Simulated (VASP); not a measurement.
Level of theory: PBEsol GGA, VASP's PBE PAW potentials (set 64) (plane waves; VASP).

The input files of a VASP run:

POSCAR:
```
BN
1
    0.0000000000     1.8485350000     1.8485350000
    1.8485350000     0.0000000000     1.8485350000
    1.8485350000     1.8485350000     0.0000000000
B N
1 1
Direct
  0.0000000000   0.0000000000   0.0000000000
  0.7500000000   0.7500000000   0.7500000000
```

### INCAR
```
SYSTEM = BN
PREC = Accurate
ENCUT = 800
EDIFF = 1E-6
NELM = 100
ALGO = Normal
LREAL = .FALSE.
LASPH = .TRUE.
ISMEAR = 0
SIGMA = 0.01
GGA = PS
LWAVE = .FALSE.
LCHARG = .FALSE.
ISIF = 2
```

### KPOINTS
```
Automatic mesh
0
Gamma
8 8 8
0 0 0
```

POTCAR, in this order: B N (PBE.64 set). Program: vasp_std.

Task: What does the run give for the energy per atom (σ→0), pressure, band gap (on the k-mesh)?

Result: 
```
Quantity                          Result
------------------------  --------------
energy per atom (σ→0)     -9.142 eV/atom
band gap (on the k-mesh)         4.20 eV
pressure                      -24.81 GPa
```

**OSZICAR**
```
...
DAV:   6    -0.183674638282E+02    0.76636E+00   -0.32460E+00   640   0.148E+01    0.300E+00
DAV:   7    -0.183029501934E+02    0.64514E-01   -0.64851E-02   576   0.257E+00    0.175E+00
DAV:   8    -0.182841407124E+02    0.18809E-01   -0.37301E-02   512   0.160E+00    0.144E-01
DAV:   9    -0.182841459895E+02   -0.52771E-05   -0.48108E-04   472   0.250E-01    0.669E-02
DAV:  10    -0.182841684947E+02   -0.22505E-04   -0.78417E-05   632   0.108E-01    0.130E-02
DAV:  11    -0.182841702913E+02   -0.17965E-05   -0.40792E-06   544   0.195E-02    0.554E-03
DAV:  12    -0.182841702959E+02   -0.46421E-08   -0.10201E-06   248   0.926E-03
   1 F= -.18284170E+02 E0= -.18284170E+02  d E =-.176433E-15
```

The structure is zinc-blende (cubic) BN from a computed database, with its cell stretched on purpose; hence the large negative pressure. The energy and gap are those of the stretched cell, not of BN at equilibrium. The run is one of a series of settings (ENCUT = 800 against the base run), some of them coarse on purpose.
